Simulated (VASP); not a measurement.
Method: revPBE GGA, VASP's PBE PAW potentials (set 64) (plane waves; VASP 6.6.1).

Input for VASP

File POSCAR:
```
La2O3
1
    1.9769807771    -3.4242310597    -0.0000000000
    1.9769807771     3.4242310597    -0.0000000000
    0.0000000000    -0.0000000000     6.2519436940
La O
2 3
Direct
  0.3333330000   0.6666670000   0.2481565164
  0.6666670000   0.3333330000   0.7518434836
  0.0000000000   0.0000000000   0.0000000000
  0.3333330000   0.6666670000   0.6455070144
  0.6666670000   0.3333330000   0.3544929856
```

**INCAR**
```
ALGO = Normal
EDIFF = 1E-7
ENCUT = 520
GGA = RE
ISIF = 2
ISMEAR = -5
LASPH = .TRUE.
LCHARG = .TRUE.
LEFG = .TRUE.
LMAXMIX = 6
LORBIT = 11
LREAL = .FALSE.
LWAVE = .FALSE.
NEDOS = 601
NELM = 100
PREC = Accurate
SYSTEM = La2O3
```

File KPOINTS:
```
Automatic mesh
0
Gamma
7 7 4
0 0 0
```

POTCAR, in this order: La O (PBE.64 set). Program: vasp_std.

What VASP printed:

File OSZICAR:
```
       N       E                     dE             d eps       ncg     rms          rms(c)
DAV:   1     0.476547658792E+03    0.47655E+03   -0.15782E+04  1360   0.251E+03
DAV:   2     0.960336710351E+02   -0.38051E+03   -0.37530E+03  1936   0.407E+02
DAV:   3    -0.268113638755E+02   -0.12285E+03   -0.12231E+03  2504   0.219E+02
DAV:   4    -0.447850494803E+02   -0.17974E+02   -0.17967E+02  2392   0.924E+01
DAV:   5    -0.457837881503E+02   -0.99874E+00   -0.99837E+00  2520   0.257E+01    0.149E+01
DAV:   6    -0.401268998864E+02    0.56569E+01   -0.52469E+01  2080   0.435E+01    0.761E+00
DAV:   7    -0.400991895539E+02    0.27710E-01   -0.58175E+00  2552   0.254E+01    0.353E+00
DAV:   8    -0.401325287742E+02   -0.33339E-01   -0.49458E-01  2368   0.638E+00    0.146E+00
DAV:   9    -0.401496908044E+02   -0.17162E-01   -0.80455E-02  2344   0.275E+00    0.444E-01
DAV:  10    -0.401537164405E+02   -0.40256E-02   -0.54485E-02  2296   0.154E+00    0.243E-01
DAV:  11    -0.401549519156E+02   -0.12355E-02   -0.19113E-02  2328   0.104E+00    0.139E-01
DAV:  12    -0.401555569830E+02   -0.60507E-03   -0.29753E-03  2024   0.432E-01    0.833E-02
DAV:  13    -0.401556116537E+02   -0.54671E-04   -0.19249E-03  2240   0.285E-01    0.225E-02
DAV:  14    -0.401556558246E+02   -0.44171E-04   -0.37853E-04  2176   0.146E-01    0.239E-02
DAV:  15    -0.401556441253E+02    0.11699E-04   -0.11257E-04  2448   0.835E-02    0.603E-03
DAV:  16    -0.401556459110E+02   -0.17856E-05   -0.13234E-05  2192   0.253E-02    0.918E-03
DAV:  17    -0.401556443391E+02    0.15719E-05   -0.96623E-06  2320   0.204E-02    0.170E-03
DAV:  18    -0.401556444884E+02   -0.14928E-06   -0.14499E-06  2160   0.869E-03    0.120E-03
DAV:  19    -0.401556444730E+02    0.15325E-07   -0.18961E-07  1352   0.425E-03
   1 F= -.40155644E+02 E0= -.40155644E+02  d E =0.000000E+00
```

**OUTCAR**
```
------------------------ aborting loop because EDIFF is reached ----------------------------------------
  FORCE on cell =-STRESS in cart. coord.  units (eV):
  Direction    XX          YY          ZZ          XY          YZ          ZX
  --------------------------------------------------------------------------------------
  Total        0.0153692      0.0153692      0.0112536      0.0000000     -0.0000000      0.0000000
  in kB        0.2909054      0.2909054      0.2130059      0.0000000     -0.0000000      0.0000000
  external PRESSURE =       0.2649389 kB  Pullay stress =       0.0000000 kB
  volume of cell :       84.65
      direct lattice vectors                 reciprocal lattice vectors
     1.976980777 -3.424231060  0.000000000     0.252910906 -0.146018184  0.000000000
     1.976980777  3.424231060  0.000000000     0.252910906  0.146018184  0.000000000
     0.000000000  0.000000000  6.251943694     0.000000000  0.000000000  0.159950257
 POSITION                                       TOTAL-FORCE (eV/Angst)
 -----------------------------------------------------------------------------------
      1.97698      1.14141      1.55146         0.000000      0.000000      0.011384
      1.97698     -1.14141      4.70048        -0.000000     -0.000000     -0.011384
      0.00000      0.00000      0.00000         0.000000      0.000000      0.000000
      1.97698      1.14141      4.03567        -0.000000     -0.000000     -0.012247
      1.97698     -1.14141      2.21627         0.000000      0.000000      0.012247
 -----------------------------------------------------------------------------------
    total drift:                                0.000000      0.000000      0.000000
  FREE ENERGIE OF THE ION-ELECTRON SYSTEM (eV)
  ---------------------------------------------------
  free  energy   TOTEN  =       -40.1556444730 eV

  energy  without entropy=      -40.1556444730  energy(sigma->0) =      -40.15564447

 total charge

# of ion       s       p       d       f       tot
--------------------------------------------------
    1        2.010   5.705   0.620   0.234   8.568
    2        2.010   5.705   0.620   0.234   8.568
    3        1.559   3.373   0.000   0.000   4.932
    4        1.572   3.461   0.000   0.000   5.033
    5        1.572   3.461   0.000   0.000   5.033
--------------------------------------------------
tot          8.722  21.705   1.240   0.467  32.134

 Electric field gradients after diagonalization (V/A^2)
 (convention: |V_zz| > |V_xx| > |V_yy|)
----------------------------------------------------------------------
 ion       V_xx      V_yy      V_zz     asymmetry (V_yy - V_xx)/ V_zz
----------------------------------------------------------------------
   1     -53.249   -53.248   106.497       0.000
   2     -53.249   -53.248   106.497       0.000
   3       4.409     4.407    -8.815       0.000
   4      -3.772    -3.771     7.543       0.000
   5      -3.772    -3.771     7.543       0.000
```
(Selected blocks of OUTCAR.)

The compound is La2O3 in the a-type structure. It was relaxed first.
